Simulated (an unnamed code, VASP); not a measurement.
# Cross-check of HfO2 between VASP and the unnamed code

One calculation is typed for both programs; each brings its own data sets. How far apart do they land? The cell is taken from a series of runs on this material, whose earlier steps may have relaxed, scaled, displaced or heated it; both programs get it as it stands.

Calculated with the unnamed code; plane waves, with VASP 6.6.1 beside it; PBE.

## (1) Starting point

The cell holds 3 atoms: 1 Hf and 2 O. Cell: a = 3.415 Å, b = 3.415 Å, c = 28.308 Å, α = 90.0°, β = 90.0°, γ = 120.0°. Vacuum lies along c.

## (2) VASP: zone-centre phonons, PBE

Second derivatives magnify differences that forces hide, and they need a tight electronic threshold.

Lines of VASP's logs that name or quote its potential files are left out.

File INCAR:

```
SYSTEM = HfO2
PREC = Accurate
ENCUT = 600
EDIFF = 1E-08
NELM = 120
ISMEAR = 0
SIGMA = 0.01
LREAL = .FALSE.
ALGO = Normal
GGA = PE
NBANDS = 17
LASPH = .TRUE.
LORBIT = 11
LWAVE = .FALSE.
LCHARG = .FALSE.
ISIF = 2
IBRION = 8
GGA_COMPAT = .FALSE.
EFERMI = MIDGAP
NELMDL = -8
KPAR = 2
```

File POSCAR:

```
HfO2
1.0
    3.4150024423      0.0000000000      0.0000000000
   -1.7075012212      2.9574788690      0.0000000000
    0.0000000000      0.0000000000     28.3080000000
Hf O
1 2
Direct
    0.0000000000      0.0000000000      0.3532570298
    0.3333333333      0.6666666667      0.3848788199
    0.6666666667      0.3333333333      0.3216352397
```

File KPOINTS:

```
Automatic mesh
0
Gamma
9 9 1
0 0 0
```

Potentials, in the order of the species: Hf_pv and O (PBE family, release 64).

On the command line:

```sh
mpirun -np 2 vasp_std
```

Numbers of over 12 decimals in the logs are rounded to 6 here.

The program printed:

```text
[banner, memory and clock lines left out]
running    2 mpi-ranks, on    1 nodes
 distrk:  each k-point on    1 cores,    2 groups
 distr:  one band on    1 cores,    1 groups

 POSCAR found type information on POSCAR HfO
 POSCAR found :  2 types and       3 ions
 LDA part: xc-table for (Slater+PW92), standard interpolation
 POSCAR, INCAR and KPOINTS ok, starting setup
 FFT: planning ... GRIDC
 FFT: planning ... GRID_SOFT
 FFT: planning ... GRID
 WAVECAR not read
 entering main loop
       N       E                     dE             d eps       ncg     rms          rms(c)
DAV:   1     0.146236508917E+03    0.14624E+03   -0.10534E+04   512   0.105E+03
DAV:   2    -0.108589478482E+02   -0.15710E+03   -0.14985E+03   558   0.210E+02
DAV:   3    -0.353089758952E+02   -0.24450E+02   -0.24381E+02   494   0.868E+01
DAV:   4    -0.357276368295E+02   -0.41866E+00   -0.41773E+00   595   0.130E+01
DAV:   5    -0.357335529500E+02   -0.59161E-02   -0.59082E-02   584   0.138E+00
DAV:   6    -0.357337271970E+02   -0.17425E-03   -0.17409E-03   599   0.225E-01
DAV:   7    -0.357337333856E+02   -0.61886E-05   -0.61880E-05   584   0.388E-02
DAV:   8    -0.357337336235E+02   -0.23783E-06   -0.23779E-06   591   0.782E-03    0.456E+01
DAV:   9    -0.298161912379E+02    0.59175E+01   -0.34265E+01   478   0.351E+01    0.413E+01
DAV:  10    -0.296001252860E+02    0.21607E+00   -0.15591E+00   484   0.950E+00    0.272E+01
DAV:  11    -0.295525931327E+02    0.47532E-01   -0.35549E-01   575   0.507E+00    0.696E+00
DAV:  12    -0.295361162380E+02    0.16477E-01   -0.45724E-02   554   0.184E+00    0.202E+00
DAV:  13    -0.295351445896E+02    0.97165E-03   -0.35406E-03   639   0.395E-01    0.813E-02
DAV:  14    -0.295349527406E+02    0.19185E-03   -0.16189E-04   622   0.863E-02    0.540E-02
[...]
DAV:  21    -0.295358902565E+02   -0.52698E-04   -0.33885E-06   518   0.541E-03    0.317E-03
DAV:  22    -0.295359016323E+02   -0.11376E-04   -0.38968E-07   594   0.248E-03    0.162E-03
DAV:  23    -0.295359145545E+02   -0.12922E-04   -0.46941E-07   541   0.207E-03    0.641E-04
DAV:  24    -0.295359160536E+02   -0.14991E-05   -0.16789E-08   528   0.570E-04    0.400E-04
DAV:  25    -0.295359176763E+02   -0.16227E-05   -0.84473E-09   418   0.365E-04    0.671E-05
DAV:  26    -0.295359179196E+02   -0.24326E-06   -0.45694E-10   478   0.131E-04    0.607E-05
DAV:  27    -0.295359180975E+02   -0.17791E-06   -0.15135E-09   319   0.134E-04    0.250E-05
DAV:  28    -0.295359181050E+02   -0.75465E-08    0.15983E-10   466   0.408E-05
   1 F= -.29535918E+02 E0= -.29535918E+02  d E =0.000000E+00
 Linear response reoptimize wavefunctions to high precision
DAV:   1    -0.295359181141E+02   -0.90827E-08    0.21327E-10   354   0.312E-05
DAV:   2    -0.295359181141E+02   -0.29104E-10    0.23678E-10   471   0.800E-06
 Linear response DOF=           4
 Linear response progress:
  Degree of freedom:   1/  4
       N       E                     dE             d eps       ncg     rms          rms(c)
RMM:   1    -0.225907853248E+00   -0.22591E+00    0.24884E+00  1022   0.101E+01
RMM:   2    -0.222214474460E+00    0.36934E-02   -0.29935E-02  1322   0.118E+00    0.817E-01
RMM:   3    -0.221300349652E+00    0.91412E-03   -0.10514E-03  1492   0.183E-01    0.459E-01
RMM:   4    -0.220502569591E+00    0.79778E-03   -0.22805E-04  1742   0.959E-02    0.190E-01
RMM:   5    -0.220097461559E+00    0.40511E-03   -0.27750E-05  1716   0.400E-02    0.161E-02
RMM:   6    -0.220125994612E+00   -0.28533E-04   -0.40617E-06  1773   0.136E-02    0.207E-02
RMM:   7    -0.220128574372E+00   -0.25798E-05   -0.41668E-07  1910   0.455E-03    0.157E-02
RMM:   8    -0.220115673139E+00    0.12901E-04    0.28561E-08  1752   0.258E-03    0.628E-04
RMM:   9    -0.220114009939E+00    0.16632E-05   -0.11697E-06  1952   0.753E-04    0.924E-05
RMM:  10    -0.220114104410E+00   -0.94471E-07   -0.92070E-07  1847   0.275E-04    0.153E-04
RMM:  11    -0.220114239216E+00   -0.13481E-06   -0.89782E-07  1980   0.145E-04    0.159E-04
RMM:  12    -0.220114281559E+00   -0.42343E-07   -0.69459E-07  1899   0.895E-05    0.542E-05
RMM:  13    -0.220114314504E+00   -0.32945E-07   -0.40154E-07  1825   0.731E-05    0.101E-05
RMM:  14    -0.220114318194E+00   -0.36900E-08   -0.21352E-07  1764   0.650E-05    0.141E-05
RMM:  15    -0.220114320051E+00   -0.18568E-08   -0.14534E-07  1647   0.619E-05    0.112E-05
RMM:  16    -0.220114322259E+00   -0.22080E-08   -0.12776E-07  1593   0.591E-05    0.288E-06
RMM:  17    -0.220114322685E+00   -0.42627E-09   -0.78811E-08  1562   0.576E-05    0.285E-06
 first order change of Fermi-energy   0.19404E-03
 force on displaced ion       1 direction 1 :  -1.910   0.000   0.000
 Linear response progress:
  Degree of freedom:   2/  4
       N       E                     dE             d eps       ncg     rms          rms(c)
RMM:   1    -0.303172155823E+00   -0.30317E+00    0.18875E+00   531   0.940E+00
RMM:   2    -0.300847749906E+00    0.23244E-02   -0.33240E-02   651   0.125E+00    0.296E-01
RMM:   3    -0.299145880877E+00    0.17019E-02   -0.19653E-03   748   0.217E-01    0.140E-01
RMM:   4    -0.298237664875E+00    0.90822E-03   -0.59463E-04   821   0.131E-01    0.102E-01
RMM:   5    -0.297693312188E+00    0.54435E-03   -0.47921E-04   866   0.905E-02    0.436E-02
RMM:   6    -0.297597910039E+00    0.95402E-04   -0.12848E-04   813   0.579E-02    0.121E-02
RMM:   7    -0.297632474728E+00   -0.34565E-04   -0.10132E-05   862   0.155E-02    0.103E-02
RMM:   8    -0.297663085044E+00   -0.30610E-04   -0.12658E-05   772   0.135E-02    0.625E-03
RMM:   9    -0.297664907505E+00   -0.18225E-05   -0.35707E-06   867   0.580E-03    0.248E-03
RMM:  10    -0.297669308104E+00   -0.44006E-05   -0.11363E-05   828   0.894E-03    0.172E-03
RMM:  11    -0.297670199053E+00   -0.89095E-06   -0.87129E-06   816   0.410E-03    0.920E-04
RMM:  12    -0.297671128277E+00   -0.92922E-06   -0.50824E-06   816   0.248E-03    0.693E-04
RMM:  13    -0.297670391722E+00    0.73656E-06   -0.22549E-06   803   0.169E-03    0.267E-04
RMM:  14    -0.297670519584E+00   -0.12786E-06   -0.18583E-06   828   0.666E-04    0.154E-04
RMM:  15    -0.297671238007E+00   -0.71842E-06   -0.21956E-06   818   0.599E-04    0.177E-04
RMM:  16    -0.297671408150E+00   -0.17014E-06   -0.10229E-06   814   0.224E-04    0.632E-05
RMM:  17    -0.297671562133E+00   -0.15398E-06   -0.12829E-07   797   0.227E-04    0.125E-04
RMM:  18    -0.297671454346E+00    0.10779E-06    0.22315E-09   821   0.997E-05    0.363E-05
RMM:  19    -0.297671368295E+00    0.86051E-07    0.68465E-08   796   0.978E-05    0.291E-05
RMM:  20    -0.297671389823E+00   -0.21528E-07    0.21726E-07   804   0.801E-05    0.157E-05
RMM:  21    -0.297671406732E+00   -0.16909E-07    0.26895E-07   830   0.631E-05    0.607E-06
RMM:  22    -0.297671425549E+00   -0.18817E-07    0.18150E-07   818   0.681E-05    0.364E-06
RMM:  23    -0.297671421912E+00    0.36371E-08    0.11464E-07   833   0.592E-05    0.247E-06
RMM:  24    -0.297671416185E+00    0.57265E-08    0.38326E-08   825   0.595E-05    0.126E-06
 first order change of Fermi-energy   0.10815E-04
 force on displaced ion       1 direction 3 :  -0.000   0.000 -21.754
 Linear response progress:
  Degree of freedom:   3/  4
       N       E                     dE             d eps       ncg     rms          rms(c)
RMM:   1    -0.369102200788E+00   -0.36910E+00    0.29082E-01  3174   0.384E+00
RMM:   2    -0.360957685551E+00    0.81445E-02   -0.12710E-02  2335   0.696E-01    0.734E-01
RMM:   3    -0.362261933181E+00   -0.13042E-02   -0.11451E-03  2313   0.197E-01    0.444E-01
RMM:   4    -0.364417546926E+00   -0.21556E-02   -0.78774E-04  2210   0.188E-01    0.365E-02
RMM:   5    -0.364165995403E+00    0.25155E-03   -0.54158E-05  2444   0.387E-02    0.331E-02
RMM:   6    -0.364091818990E+00    0.74176E-04   -0.39992E-06  2598   0.112E-02    0.294E-02
RMM:   7    -0.364076700762E+00    0.15118E-04   -0.29015E-07  2359   0.422E-03    0.117E-02
RMM:   8    -0.364059584295E+00    0.17116E-04   -0.40783E-07  2424   0.316E-03    0.205E-03
RMM:   9    -0.364065541046E+00   -0.59568E-05   -0.12535E-07  2698   0.918E-04    0.601E-04
RMM:  10    -0.364066238077E+00   -0.69703E-06   -0.49895E-08  2705   0.269E-04    0.202E-04
RMM:  11    -0.364065700450E+00    0.53763E-06   -0.18901E-07  2611   0.137E-04    0.215E-04
RMM:  12    -0.364065777479E+00   -0.77029E-07   -0.30098E-07  2781   0.726E-05    0.208E-05
RMM:  13    -0.364065809833E+00   -0.32354E-07   -0.10742E-08  2725   0.564E-05    0.115E-05
RMM:  14    -0.364065840344E+00   -0.30511E-07   -0.55112E-08  2581   0.535E-05    0.385E-06
RMM:  15    -0.364065832867E+00    0.74776E-08    0.26885E-08  2574   0.525E-05    0.184E-06
 first order change of Fermi-energy   0.61586E-04
 force on displaced ion       2 direction 1 :  -6.831   0.001   0.001
 Linear response progress:
  Degree of freedom:   4/  4
       N       E                     dE             d eps       ncg     rms          rms(c)
RMM:   1    -0.393958052396E+00   -0.39396E+00    0.28429E-01   916   0.368E+00
RMM:   2    -0.389950401013E+00    0.40077E-02   -0.77400E-03   662   0.539E-01    0.530E-01
RMM:   3    -0.390652596602E+00   -0.70220E-03   -0.13543E-03   708   0.199E-01    0.342E-01
RMM:   4    -0.392150981239E+00   -0.14984E-02   -0.11595E-03   670   0.200E-01    0.458E-02
RMM:   5    -0.391764695153E+00    0.38629E-03   -0.10890E-04   700   0.529E-02    0.246E-02
RMM:   6    -0.391442857650E+00    0.32184E-03   -0.12049E-05   687   0.237E-02    0.150E-02
RMM:   7    -0.391413346850E+00    0.29511E-04   -0.33634E-06   715   0.823E-03    0.653E-03
RMM:   8    -0.391366051168E+00    0.47296E-04   -0.39429E-06   735   0.732E-03    0.310E-03
RMM:   9    -0.391356143178E+00    0.99080E-05   -0.42219E-07   726   0.199E-03    0.201E-03
RMM:  10    -0.391347708985E+00    0.84342E-05   -0.21939E-06   748   0.422E-03    0.889E-04
RMM:  11    -0.391329234091E+00    0.18475E-04   -0.43941E-07   756   0.188E-03    0.581E-04
RMM:  12    -0.391322934157E+00    0.62999E-05   -0.42158E-07   776   0.151E-03    0.239E-04
RMM:  13    -0.391321625727E+00    0.13084E-05   -0.96365E-08   807   0.898E-04    0.221E-04
RMM:  14    -0.391320956319E+00    0.66941E-06   -0.30026E-07   796   0.648E-04    0.658E-05
RMM:  15    -0.391320279493E+00    0.67683E-06    0.77721E-08   800   0.288E-04    0.466E-05
RMM:  16    -0.391319912998E+00    0.36649E-06   -0.15808E-07   793   0.253E-04    0.348E-05
RMM:  17    -0.391319724686E+00    0.18831E-06   -0.66482E-08   779   0.126E-04    0.213E-05
RMM:  18    -0.391319702198E+00    0.22488E-07   -0.16203E-07   780   0.107E-04    0.815E-06
RMM:  19    -0.391319656896E+00    0.45301E-07   -0.12416E-07   759   0.794E-05    0.536E-06
RMM:  20    -0.391319652428E+00    0.44683E-08   -0.11961E-07   764   0.676E-05    0.652E-06
RMM:  21    -0.391319640467E+00    0.11961E-07   -0.89095E-08   791   0.654E-05    0.197E-06
RMM:  22    -0.391319641187E+00   -0.71947E-09   -0.70729E-08   770   0.583E-05    0.419E-06
 first order change of Fermi-energy  -0.13935E+01
 force on displaced ion       2 direction 3 :   0.000  -0.000 -12.480
 Linear response finished
```

OUTCAR, selected parts (step 2):

```text
ion  position               nearest neighbor table
   1  0.000  0.000  0.353-   3 2.17   2 2.17   3 2.17   2 2.17   3 2.17   2 2.17
   2  0.333  0.667  0.385-   1 2.17   1 2.17   1 2.17
   3  0.667  0.333  0.322-   1 2.17   1 2.17   1 2.17

  LATTYP: Found a hexagonal cell.
 ALAT       =     3.4150024423
 C/A-ratio  =     8.2893059312

 Subroutine GETGRP returns: Found 12 space group operations
 (whereof  6 operations were pure point group operations)

The static configuration has the point symmetry C_3v.
 The point group associated with its full space group is D_3d.

 Found     12 irreducible k-points:

   k-points           NKPTS =     12   k-points in BZ     NKDIM =     12   number of bands    NBANDS=     17

   dimension x,y,z NGX =    28 NGY =   28 NGZ =  240
   dimension x,y,z NGXF=    56 NGYF=   56 NGZF=  480

   ENCUT  =  600.0 eV  44.10 Ry    6.64 a.u.   6.82  6.82 56.54*2*pi/ulx,y,z

   NELECT =      22.0000    total number of electrons

 k-points in reciprocal lattice and weights: Automatic mesh
   0.00000000  0.00000000  0.00000000       0.012
   0.11111111  0.00000000  0.00000000       0.074
   0.22222222  0.00000000  0.00000000       0.074
   0.33333333  0.00000000  0.00000000       0.074
   0.44444444  0.00000000  0.00000000       0.074
   0.11111111  0.11111111  0.00000000       0.074
   0.22222222  0.11111111  0.00000000       0.148
   0.33333333  0.11111111  0.00000000       0.148
   0.44444444  0.11111111  0.00000000       0.074
   0.22222222  0.22222222  0.00000000       0.074
   0.33333333  0.22222222  0.00000000       0.148
   0.33333333  0.33333333  0.00000000       0.025

 average (electrostatic) potential at core
       1 -47.4622       2 -79.1939       3 -79.1939

  Total       -5.9973162     -5.9973162     -0.3748662      0.0000000      0.0000000     -0.0000000
  in kB      -33.6082325    -33.6082325     -2.1007048      0.0000000      0.0000000     -0.0000000
  external PRESSURE =     -23.1057232 kB  Pullay stress =       0.0000000 kB

  energy-cutoff  :      600.00
  volume of cell :      285.91
      direct lattice vectors                 reciprocal lattice vectors
     3.415002442  0.000000000  0.000000000     0.292825559  0.169062915  0.000000000
    -1.707501221  2.957478869  0.000000000     0.000000000  0.338125831  0.000000000
     0.000000000  0.000000000 28.308000000     0.000000000  0.000000000  0.035325703

 POSITION                                       TOTAL-FORCE (eV/Angst)
 -----------------------------------------------------------------------------------
      0.00000      0.00000     10.00000         0.000000      0.000000     -0.000000
     -0.00000      1.97165     10.89515        -0.000000     -0.000000     -0.162625
      1.70750      0.98583      9.10485         0.000000      0.000000      0.162625
 -----------------------------------------------------------------------------------
    total drift:                                0.000000      0.000000     -0.000007

 Eigenvectors and eigenvalues of the dynamical matrix
 ----------------------------------------------------

   1 f  =   14.672767 THz    92.191716 2PiTHz  489.430833 cm-1    60.681662 meV
             X         Y         Z           dx          dy          dz
      0.000000  0.000000 10.000000     0.000000   -0.000000   -0.000000
     -0.000000  1.971653 10.895150     0.000000    0.000000   -0.707107
      1.707501  0.985826  9.104850    -0.000000   -0.000000    0.707107

   2 f  =   13.991936 THz    87.913924 2PiTHz  466.720734 cm-1    57.865970 meV
             X         Y         Z           dx          dy          dz
      0.000000  0.000000 10.000000     0.000000   -0.000000    0.390063
     -0.000000  1.971653 10.895150     0.000000    0.000000   -0.651096
      1.707501  0.985826  9.104850    -0.000000   -0.000000   -0.651096

   3 f  =   13.939675 THz    87.585560 2PiTHz  464.977503 cm-1    57.649837 meV
             X         Y         Z           dx          dy          dz
      0.000000  0.000000 10.000000     0.000000   -0.000000   -0.000000
     -0.000000  1.971653 10.895150     0.577439   -0.408123    0.000000
      1.707501  0.985826  9.104850    -0.577439    0.408123    0.000000

   4 f  =   13.939675 THz    87.585560 2PiTHz  464.977503 cm-1    57.649837 meV
             X         Y         Z           dx          dy          dz
      0.000000  0.000000 10.000000     0.000000   -0.000000   -0.000000
     -0.000000  1.971653 10.895150    -0.408123   -0.577439   -0.000000
      1.707501  0.985826  9.104850     0.408123    0.577439   -0.000000

   5 f  =    4.123031 THz    25.905765 2PiTHz  137.529497 cm-1    17.051477 meV
             X         Y         Z           dx          dy          dz
      0.000000  0.000000 10.000000    -0.320264    0.226374   -0.000000
     -0.000000  1.971653 10.895150     0.531163   -0.375445   -0.000000
      1.707501  0.985826  9.104850     0.531163   -0.375445   -0.000000

   6 f  =    4.123031 THz    25.905765 2PiTHz  137.529497 cm-1    17.051477 meV
             X         Y         Z           dx          dy          dz
      0.000000  0.000000 10.000000     0.226374    0.320264    0.000000
     -0.000000  1.971653 10.895150    -0.375445   -0.531163    0.000000
      1.707501  0.985826  9.104850    -0.375445   -0.531163   -0.000000

   7 f/i=    0.002388 THz     0.015005 2PiTHz    0.079660 cm-1     0.009877 meV
             X         Y         Z           dx          dy          dz
      0.000000  0.000000 10.000000     0.000000   -0.000000   -0.920788
     -0.000000  1.971653 10.895150     0.000000   -0.000000   -0.275816
      1.707501  0.985826  9.104850     0.000000   -0.000000   -0.275816

   8 f/i=    0.010240 THz     0.064341 2PiTHz    0.341578 cm-1     0.042350 meV
             X         Y         Z           dx          dy          dz
      0.000000  0.000000 10.000000    -0.507027   -0.767535    0.000000
     -0.000000  1.971653 10.895150    -0.152856   -0.231392    0.000000
      1.707501  0.985826  9.104850    -0.152856   -0.231392    0.000000

   9 f/i=    0.010240 THz     0.064341 2PiTHz    0.341578 cm-1     0.042350 meV
             X         Y         Z           dx          dy          dz
      0.000000  0.000000 10.000000     0.767535   -0.507027    0.000000
     -0.000000  1.971653 10.895150     0.231392   -0.152856    0.000000
      1.707501  0.985826  9.104850     0.231392   -0.152856    0.000000

 ELASTIC MODULI CONTR FROM IONIC RELAXATION (kBar)
 Direction    XX          YY          ZZ          XY          YZ          ZX
 --------------------------------------------------------------------------------
 XX         -88.2367    -87.8052   -107.0150      0.0000     -4.7237      0.0000
 YY         -87.8052    -88.2367   -107.0150      0.0000      4.7237     -0.0000
 ZZ        -107.0150   -107.0150   -130.1078      0.0000     -0.0000      0.0000
 XY           0.0000      0.0000      0.0000     -0.2158     -0.0000     -5.2041
 YZ          -4.7237      4.7237     -0.0000     -0.0000   -103.4068      0.0000
 ZX           0.0000     -0.0000      0.0000     -5.2041      0.0000   -125.5061
 --------------------------------------------------------------------------------
```

Harder data sets than Hf_pv exist (the GW ones), and pressures, volumes and forces can shift noticeably with them.

(Part 1 of 2 ends here.)

[Lines on the potential files, build, host, timing and source positions are cut from VASP's logs without a mark.]

[Logs are printed without paths, hosts, clocks, repeated set-up lines and the standing remarks that a program may print on its own settings, such as how far it seeks lower states.]

[Hosts, paths, dates, database ids (printed as entryN), source tags and the programs' standing remarks are cut or masked in the printed files.]

[VASP runs that did not converge can be left out without a line of their own.]
